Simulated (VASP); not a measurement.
**AlV5N6: single point with PBE**

AlV5N6:

```
Al V N
1.0
     2.89564    0.00000    0.00000
     0.00000    4.06299    0.00000
     0.00000    0.00000    8.88610
Al V N
1 5 6
Direct
  0.50000 0.50000 0.99997
  0.00000 0.00000 0.81983
  0.00000 0.00000 0.18021
  0.50000 0.50000 0.32651
  0.00000 0.00000 0.50019
  0.50000 0.50000 0.67333
  0.00000 0.50000 0.84385
  0.50000 0.00000 0.99998
  0.00000 0.50000 0.15609
  0.50000 0.00000 0.33934
  0.00000 0.50000 0.49997
  0.50000 0.00000 0.66074
```

```yaml
Program: VASP 6.6.1
Task: single point
Functional: PBE
Potentials_or_basis: VASP PAW PBE potentials, release 64 (Al, V_sv, N)
Cutoff: 520 eV
k_mesh: 6 × 4 × 2
Occupations: gaussian, width 0.1 eV
Spin: collinear spin, ferrimagnetic start
Starting_moments: "[0.0, -2.0, 2.0, 2.0, -2.0, -2.0, 0.0, 0.0, 0.0, 0.0, 0.0, 0.0] μB"
```

```
Pressure                                              : 0.0 GPa
Largest force                                         : 0.033 eV/Å
Band gap on the k mesh                                : zero (filled and empty bands overlap)
Net moment                                            : 0.00 μB per cell
Site moments                                          : Al +0.00; V +0.04, +0.03, -0.02, -0.03 (each value once); N -0.00, +0.00 (each value once) μB
Valence electrons inside the program's atomic spheres : Al 0.70; V 11.66, 11.71 (each value once); N 3.79, 3.75, 3.78 (each value once)
```

Forces on the atoms (eV/Å):
```
Al   0.000  0.000  0.001
V    0.000  0.000  0.021
V    0.000  0.000 -0.025
V    0.000  0.000  0.000
V    0.000  0.000 -0.008
V    0.000  0.000  0.006
N    0.000  0.000  0.032
N    0.000  0.000  0.000
N    0.000  0.000 -0.033
N    0.000  0.000  0.032
N    0.000  0.000  0.000
N    0.000  0.000 -0.025
```

Stress tensor (GPa, compression positive):
```
 1.17  0.00  0.00
 0.00 -1.47  0.00
 0.00  0.00  0.35
```

Levels at points of the mesh, in eV from the Fermi level:
Spin up:
| k point | band 45 | band 46 | band 47 | band 48 | band 49 | band 50 | band 51 | band 52 | band 53 | band 54 |
| --- | --- | --- | --- | --- | --- | --- | --- | --- | --- | --- |
| (0.00, 0.00, 0.00) | -1.75 | -1.39 | -1.39 | -1.04 | -0.95 | -0.79 | -0.28 | -0.16 | -0.13 | -0.02 |
| (0.50, 0.00, 0.00) | -2.87 | -2.44 | -2.14 | -1.68 | -0.10 | 0.74 | 0.77 | 0.82 | 0.97 | 1.06 |
| (0.00, 0.50, 0.00) | -2.74 | -1.84 | -0.36 | -0.28 | -0.01 | 0.17 | 0.59 | 0.62 | 0.63 | 0.68 |
| (0.50, 0.50, 0.00) | -0.03 | 0.11 | 0.19 | 0.25 | 0.26 | 0.33 | 0.36 | 0.48 | 0.75 | 0.79 |
| (0.00, 0.00, 0.50) | -2.43 | -1.48 | -1.37 | -0.99 | -0.77 | -0.68 | -0.39 | -0.12 | 0.01 | 0.31 |
| (0.50, 0.00, 0.50) | -3.45 | -3.39 | -1.40 | -1.39 | -0.26 | 0.46 | 0.65 | 0.75 | 0.82 | 1.05 |
| (0.00, 0.50, 0.50) | -1.94 | -1.35 | -1.14 | -0.59 | 0.42 | 0.51 | 0.57 | 0.59 | 0.64 | 0.65 |
| (0.50, 0.50, 0.50) | 0.00 | 0.11 | 0.19 | 0.36 | 0.41 | 0.42 | 0.44 | 0.48 | 0.55 | 0.69 |
Spin down:
```
           k point  band 47  band 48  band 49  band 50  band 51  band 52
(0.00, 0.00, 0.00)    -1.38    -1.05    -0.95    -0.79    -0.29    -0.15
(0.50, 0.00, 0.00)    -2.14    -1.67    -0.10     0.72     0.76     0.83
(0.00, 0.50, 0.00)    -0.33    -0.31     0.00     0.17     0.57     0.62
(0.50, 0.50, 0.00)     0.18     0.24     0.24     0.31     0.38     0.46
(0.00, 0.00, 0.50)    -1.38    -0.99    -0.77    -0.71    -0.38    -0.11
(0.50, 0.00, 0.50)    -1.41    -1.38    -0.25     0.46     0.64     0.75
(0.00, 0.50, 0.50)    -1.11    -0.61     0.40     0.49     0.59     0.59
(0.50, 0.50, 0.50)     0.17     0.39     0.39     0.40     0.42     0.50
```

Wall time 22 min on 1 thread of Intel Xeon 8259CL (shared host), peak memory 0.4 GiB.

Caveat: the k points lie up to 0.39 Å⁻¹ apart, too coarse for converged energies and pressures of a metal; the moments typed at the start vanished in this run. With open d or f shells a metallic result of PBE can be an artefact of self-interaction; +U or a hybrid may open a gap.
